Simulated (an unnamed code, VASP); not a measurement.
# W2O5F (WO2.55F0.45, cubic ReO3-type perovskite): VASP beside the unnamed code, part 2 of 2

One calculation is typed for both programs; each brings its own data sets. How far apart do they land? The cell is invented: As first built, before any earlier steps moved the atoms or strained the cell (in the runner's words): 2x2x2 conventional cells of the WO3 type (32 atoms: 20 O, 4 F, 8 W); O/F share their sites, the best of 600 random draws by like-pair counts in two shells; start lattice of WO3; atoms moved at random by 0.02 A. It may not be a known or stable phase. Of the first pair: The structure shown is the start of the unnamed-code relaxation below; VASP solves that cell, so the two are compared at the walk's first step.

VASP 6.6.1 and the unnamed code.

So far: The structure; the unnamed code: relaxation, PBEsol; VASP: single point, PBEsol, start cell, pair 1.

**4. Side by side**

Known differences besides the potentials themselves: the data sets hold 260 valence electrons in the unnamed code (on its default PAW (the set named soft_2) files) and 196 in VASP; the cutoff is 420 eV in the unnamed code and 520 eV in VASP (PREC = Accurate, projectors in real space); the unnamed code makes its cores anew for this functional, VASP keeps those of its PBE data sets. Total energies have different zeros and are not compared.

Forces on 8 of the 32 atoms, those with the largest forces and the largest differences (eV/Å; atoms numbered as in POSCAR):

| atom | unnamed code x, y, z | VASP x, y, z |
| --- | --- | --- |
| O6 | 2.506, -0.100, 0.007 | 2.534, -0.101, 0.007 |
| O14 | -0.255, -2.449, -0.140 | -0.253, -2.567, -0.138 |
| O15 | -2.376, 0.214, 0.067 | -2.464, 0.209, 0.066 |
| O19 | -0.077, 2.054, 0.102 | -0.075, 2.066, 0.103 |
| F24 | -0.299, 1.485, -0.045 | -0.303, 1.589, -0.042 |
| W27 | -5.756, -0.398, 1.638 | -5.761, -0.389, 1.680 |
| W29 | 1.483, 6.189, 0.418 | 1.494, 6.186, 0.429 |
| W31 | 5.896, -7.481, 0.694 | 5.931, -7.596, 0.755 |

The forces differ by 32 meV/Å r.m.s., which is 2.0 % of the r.m.s. force of 1.551 eV/Å (both taken over all components).

**5. The unnamed code: relaxation, PBEsol**

This run makes the geometry at which the two programs are then compared. The cell compared in this pair holds 443.78 Å³, against 441.13 Å³ for the pair before.

The structure compared here is the end of the unnamed-code relaxation.

This is the run of step 2 again, met here at its other cell.

**6. VASP: single point, PBEsol, relaxed cell, pair 2**

The same cell, functional, mesh and smearing now go to VASP, with its own data sets.

INCAR

```
SYSTEM = W2O5F
PREC = Accurate
ENCUT = 600
EDIFF = 1E-06
NELM = 120
ISMEAR = 1
SIGMA = 0.15
LREAL = Auto
ALGO = Normal
GGA = PS
NBANDS = 120
LASPH = .TRUE.
LORBIT = 11
LWAVE = .FALSE.
LCHARG = .FALSE.
ISIF = 2
GGA_COMPAT = .FALSE.
KPAR = 4
```

POSCAR

```
W2O5F
1.0
    7.6345840000      0.0023340000     -0.0026440000
    0.0023340000      7.6061110000      0.0005700000
   -0.0026440000      0.0005700000      7.6423030000
O F W
20 4 8
Direct
    0.0053200000      0.0024500000      0.2466700000
    0.0040800000      0.2485300000      0.9984800000
    0.2586700000      0.9937000000      0.9931000000
    0.0008300000      0.9970400000      0.7477100000
    0.0001600000      0.2517600000      0.5037500000
    0.2562400000      0.0005300000      0.4985200000
    0.9998600000      0.4971900000      0.2525200000
    0.9980500000      0.7462700000      0.0035900000
    0.9975400000      0.5029900000      0.7563800000
    0.9988700000      0.7517700000      0.4991800000
    0.2483900000      0.5013000000      0.5036200000
    0.4995100000      0.2474000000      0.9690900000
    0.7455200000      0.9992700000      0.9981900000
    0.4989700000      0.2456600000      0.5237900000
    0.7481100000      0.0014200000      0.4933600000
    0.4953000000      0.4738900000      0.2458400000
    0.7492800000      0.4930200000      0.0046400000
    0.4983700000      0.5218600000      0.7538600000
    0.4993900000      0.7522700000      0.4721500000
    0.7462100000      0.5007800000      0.5021000000
    0.2525400000      0.5036500000      0.0007400000
    0.4984700000      0.0414600000      0.2470700000
    0.5068100000      0.9529200000      0.7493600000
    0.5037000000      0.7492300000      0.0374800000
    0.0019500000      0.9945700000      0.9920900000
    0.0059200000      0.0086000000      0.4920800000
    0.9909300000      0.4952900000      0.0133800000
    0.9897900000      0.5087000000      0.5141600000
    0.5016100000      0.0100100000      0.9960800000
    0.5050000000      0.9970200000      0.4977500000
    0.5131400000      0.4872100000      0.9960000000
    0.4896000000      0.4968400000      0.4962100000
```

KPOINTS

```
Automatic mesh
0
Gamma
3 3 3
0 0 0
```

PAW data sets: O, F and W (PBE family, release 64).

Launch:

```sh
$ mpirun -np 4 vasp_std
```

Numbers of over 12 decimals in the logs are rounded to 6 here.

What it wrote:

```text
[banner, memory and clock lines left out]
running    4 mpi-ranks, on    1 nodes
[...]
[... a notice as in an earlier step ...]

 LDA part: xc-table for (Slater+PW92), standard interpolation
 POSCAR, INCAR and KPOINTS ok, starting setup
[...]
entering main loop
       N       E                     dE             d eps       ncg     rms          rms(c)
DAV:   1     0.153983834549E+04    0.15398E+04   -0.11189E+05  3392   0.171E+03
DAV:   2    -0.203314347716E+03   -0.17432E+04   -0.16933E+04  4336   0.424E+02
DAV:   3    -0.349147612823E+03   -0.14583E+03   -0.14422E+03  3888   0.123E+02
DAV:   4    -0.352714276793E+03   -0.35667E+01   -0.35394E+01  4168   0.208E+01
[...]
DAV:  17    -0.292346415170E+03   -0.16233E-04   -0.49517E-05  4136   0.236E-02    0.129E-02
DAV:  18    -0.292346418194E+03   -0.30245E-05   -0.42744E-06  3520   0.824E-03    0.731E-03
DAV:  19    -0.292346419090E+03   -0.89572E-06   -0.12269E-06  2064   0.422E-03
   1 F= -.29234642E+03 E0= -.29234412E+03  d E =-.688400E-02
```

Parts of OUTCAR (step 6):

```text
  Total        4.3804354      4.3535316      4.0986332      0.0116751      0.0153273      0.0103970
  in kB       15.8145074     15.7173778     14.7971284      0.0421502      0.0553356      0.0375360
  external PRESSURE =      15.4430045 kB  Pullay stress =       0.0000000 kB

 POSITION                                       TOTAL-FORCE (eV/Angst)
 -----------------------------------------------------------------------------------
      0.03997      0.01879      1.88511        -0.000566      0.001536     -0.063697
      0.02909      1.89093      7.63082         0.011196     -0.063800     -0.007852
      1.97453      7.55936      7.58945        -0.125907     -0.005743      0.010523
      0.00669      7.58403      5.71479        -0.005037      0.000352     -0.077081
      0.00048      1.91520      3.84995         0.000464      0.095617      0.004941
      1.95497      0.00491      3.80916        -0.046658     -0.001894      0.006565
      7.63401      3.78416      1.92747         0.001366     -0.000510      0.188517
      7.62143      5.67854      0.02522         0.003300      0.013359     -0.001838
      7.61498      3.82856      5.77813         0.001849      0.000525      0.092399
      7.62639      5.72066      3.81267         0.006108      0.090295     -0.005929
      1.89619      3.81381      3.84845        -0.123453      0.000077      0.001483
      3.81157      1.88347      7.40490        -0.018389      0.028752     -0.055609
      5.69143      7.60287      7.62707         0.126091      0.001490      0.010892
      3.80862      1.86998      4.00178         0.001014      0.050629      0.040066
[...]
-----------------------------------------------------------------------------------
    total drift:                                0.016371     -0.006145     -0.013146

  FREE ENERGIE OF THE ION-ELECTRON SYSTEM (eV)
  ---------------------------------------------------
  free  energy   TOTEN  =      -292.3464190902 eV

  energy  without entropy=     -292.3395350921  energy(sigma->0) =     -292.34412442

[... 1 part as in an earlier step ...]

[... 2 further parts left out ...]
[key lines of the parts left out:]
E-fermi :   2.2960
```

The run ends at a pressure of 1.54 GPa, with forces up to 0.25 eV/Å.

**7. Comparison**

What differs besides the data sets and the points named for the pairs above, as far as they apply: the data sets hold 260 valence electrons in the unnamed code (on its default PAW (the set named soft_2) files) and 196 in VASP; the cutoff is 420 eV in the unnamed code and 600 eV in VASP (PREC = Accurate, projectors in real space); the unnamed code's pressure holds a Pulay correction, VASP's none. Total energies have different zeros and are not compared.

Both answers:

| quantity | unnamed code | VASP | difference |
| --- | --- | --- | --- |
| pressure (GPa) | 0.04 | 1.54 | -1.51 |

Forces on 7 of the 32 atoms, those with the largest forces and the largest differences (eV/Å; atoms numbered as in POSCAR):

| atom | unnamed code x, y, z | VASP x, y, z |
| --- | --- | --- |
| O7 | -0.002, -0.001, 0.007 | 0.001, -0.001, 0.189 |
| O15 | 0.001, 0.000, 0.009 | 0.141, 0.002, 0.008 |
| O18 | 0.001, -0.003, -0.003 | -0.003, 0.034, -0.140 |
| W27 | -0.002, -0.015, -0.002 | 0.165, 0.004, -0.106 |
| W28 | -0.003, 0.003, -0.002 | 0.081, -0.074, -0.108 |
| W29 | -0.003, -0.002, -0.006 | 0.001, -0.178, 0.008 |
| W31 | 0.000, -0.006, 0.001 | -0.172, 0.172, 0.052 |

The forces differ by 64 meV/Å r.m.s., where the r.m.s. force is 0.004 eV/Å in the unnamed code and 0.063 eV/Å in VASP: the atoms lie near their places of rest in the unnamed code, so a percentage would say little (all taken over all components).

**8. Outcome**

| Property | Result |
| --- | --- |
| r.m.s. force difference (single point, PBEsol, start cell, pair 1) | 2.0 % of the r.m.s. force |
| r.m.s. force difference (single point, PBEsol, relaxed cell, pair 2) | 64 meV/Å |
| difference in pressure (single point, PBEsol, relaxed cell, pair 2) | -1.5 GPa |

**Reading.** The r.m.s. force difference is 64 meV/Å (single point, PBEsol, relaxed cell, pair 2), beyond the 12 meV/Å picked in this series as the mark of a large difference. The data sets hold unlike numbers of valence electrons (260 in the unnamed code and 196 in VASP), so part of the differences may come from the potentials. By the marks of this series, far apart in the single point, PBEsol, relaxed cell, pair 2 pair: the r.m.s. force difference, 64 meV/Å and the difference in pressure, -1.5 GPa. What causes the difference of the single point, PBEsol, relaxed cell, pair 2 pair stays open here. Such differences can come from data sets, numerical settings and the points named under the comparisons, not from the functional's error against experiment.

[Lines on the potential files, build, host, timing and source positions are cut from VASP's logs without a mark.]

[Logs are printed without paths, hosts, clocks, repeated set-up lines and the standing remarks that a program may print on its own settings, such as how far it seeks lower states.]

[Hosts, paths, dates, database ids (printed as entryN), source tags and the programs' standing remarks are cut or masked in the printed files.]

[VASP runs that did not converge can be left out without a line of their own.]
